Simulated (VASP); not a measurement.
Band gaps of ZnO (relaxed from the litharge structure, space group P4/nmm) from VASP (PAW), without and with spin-orbit coupling. Semilocal levels are at their own relaxed cell, hybrids and mBJ at PBE's; 0.00 means no gap at that level.

The cell of the r2SCAN run:

```cif
data_O2Zn2
_chemical_formula_sum 'Zn2 O2'
_space_group_name_H-M_alt 'P 1'
_space_group_IT_number 1
_cell_length_a 3.97569
_cell_length_b 3.97569
_cell_length_c 3.57213
_cell_angle_alpha 90.000
_cell_angle_beta 90.000
_cell_angle_gamma 90.000
loop_
_space_group_symop_operation_xyz
  'x, y, z'
loop_
_atom_site_label
_atom_site_type_symbol
_atom_site_fract_x
_atom_site_fract_y
_atom_site_fract_z
_atom_site_occupancy
Zn1 Zn 0.50000 0.00000 0.04400 1
Zn2 Zn 0.00000 0.50000 0.95600 1
O1 O 0.00000 0.00000 0.00000 1
O2 O 0.50000 0.50000 0.00000 1
```

```json
[
 {"level": "r2SCAN", "gap without SOC (eV)": "0.10", "gap with SOC (eV)": "[?]", "shift (eV)": "[?]"}
]
```

Task: Some entries are withheld; supply them.

Result: 
- r2SCAN, gap with SOC (eV): 0.10
- r2SCAN, shift (eV): 0.00

Only levels that ran to the end are used. Left out are those held back, those with too coarse a band path, GW runs whose mesh misses a band edge, hybrids' fits of cells that aren't cubic and levels without matching references; a question may draw on a part of the rest.

The structure was generated: ZnO was put into the litharge type (P4/nmm), which need not be its known phase. It was relaxed first, which changed the volume by +33 %. Symmetry was kept, so distortions that lower it aren't found.
